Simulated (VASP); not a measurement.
A run of VASP 6.6.1:

File INCAR:

```
ALGO = Normal
EDIFF = 1E-7
ENCUT = 520
GGA = PE
ISIF = 2
ISMEAR = 1
LASPH = True
LCHARG = False
LREAL = False
LWAVE = False
NBANDS = 38
NELM = 100
PREC = Accurate
SIGMA = 0.15
```

KPOINTS

```
k-points
0
Gamma
  4 4 2
```

The input POSCAR:

```
Ba2AuO2F2
1.0
    0.0104490000      4.1900910000      0.0075060000
    4.1881290000      0.0104490000     -0.0012930000
    2.1014830000      2.0875370000     -7.0705110000
O F Ba Au
2 2 2 1
Direct
    0.7633357024      0.2499488386      0.5162553900
    0.9913674374      0.5328551913      0.0084972956
    0.2323200590      0.7619612113      0.5013310323
    0.4816179474      0.9468087142      0.0405687511
    0.3730775267      0.3708013052      0.2859818581
    0.6755639402      0.6381772403      0.7195701442
    0.9892482621      0.0148010438      0.0068521440
```

Potentials or basis: VASP PAW PBE potentials, release 64 (O, F, Ba_sv, Au).

Run with:

```console
$ cat potpaw_PBE.64/O/POTCAR potpaw_PBE.64/F/POTCAR potpaw_PBE.64/Ba_sv/POTCAR potpaw_PBE.64/Au/POTCAR > POTCAR
$ mpirun -np 1 vasp_std > vasp.out
```

Hardware: 1 thread of AMD EPYC 9R14 (Zen 4), on a shared host.

Question: How long does it take, and how much memory?

Answer: Run time: 100 s on 1 thread of AMD EPYC 9R14 (Zen 4), with other jobs on the host, peak memory 0.26 GiB. Counts: scf iterations 20, k points 20.
